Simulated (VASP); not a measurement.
Input:

```
MnSe
1.0
    0.00000     2.73429     2.73429
    2.73429     0.00000     2.73429
    2.73429     2.73429     0.00000
Mn Se
1 1
Cartesian
  0.00000   0.00000   0.00000
  2.73429   2.73429   2.73429
```

Calculation: PBEsol GGA, VASP's PBE PAW potentials (set 64) (plane waves; VASP 6.6.1). Settings: 300 eV cut-off, 10×10×10 Γ-centred mesh, Gaussian smearing of 0.20 eV, potentials Mn_pv Se.

The run has a spin-polarised start. Other spin orders were not tried in this run.

Question: Give the spin-up energies of bands 5 to 14 at the high-symmetry points, in eV from the Fermi level.

Answer: 
| band | Γ | X | U | L | W |
|---|---|---|---|---|---|
| 5 | -3.41 | -5.58 | -5.29 | -6.72 | -4.98 |
| 6 | -3.41 | -3.82 | -5.21 | -4.60 | -4.98 |
| 7 | -3.41 | -3.16 | -4.22 | -4.60 | -4.85 |
| 8 | -3.33 | -3.16 | -3.17 | -3.02 | -2.91 |
| 9 | -3.33 | -3.13 | -2.97 | -3.02 | -2.77 |
| 10 | -1.43 | -2.91 | -2.72 | -2.70 | -2.77 |
| 11 | -1.43 | -2.91 | -2.48 | 0.38 | -2.67 |
| 12 | -1.43 | -2.53 | -1.45 | 0.38 | -2.28 |
| 13 | 0.88 | 0.17 | 1.90 | 2.41 | 3.73 |
| 14 | 8.21 | 4.95 | 5.99 | 4.90 | 5.81 |

Question: Give the spin-down energies of bands 5 to 14 at the high-symmetry points, in eV from the Fermi level.

Answer: 
| band | Γ | X | U | L | W |
|---|---|---|---|---|---|
| 5 | -1.22 | -5.22 | -4.81 | -6.03 | -4.41 |
| 6 | -1.22 | -2.84 | -4.46 | -2.92 | -4.41 |
| 7 | -1.22 | -2.84 | -2.96 | -2.92 | -3.83 |
| 8 | 0.29 | -0.67 | 0.24 | 1.05 | 0.88 |
| 9 | 0.29 | 0.69 | 1.16 | 1.05 | 0.88 |
| 10 | 0.29 | 1.27 | 1.21 | 1.21 | 0.96 |
| 11 | 0.34 | 1.27 | 1.29 | 2.96 | 1.23 |
| 12 | 0.34 | 1.29 | 1.47 | 2.96 | 1.27 |
| 13 | 1.89 | 1.76 | 3.39 | 2.97 | 5.24 |
| 14 | 9.24 | 6.46 | 6.91 | 5.82 | 6.86 |

In this ferromagnetic order it has no gap at this level: it comes out as a metal or semimetal. Real rock-salt MnSe is an antiferromagnetic semiconductor, so these bands aren't those of its ground state.

The structure comes from a computed database's MnSe entry (Fm-3m); how it stands against other phases isn't given here. The cell was not relaxed at this level.
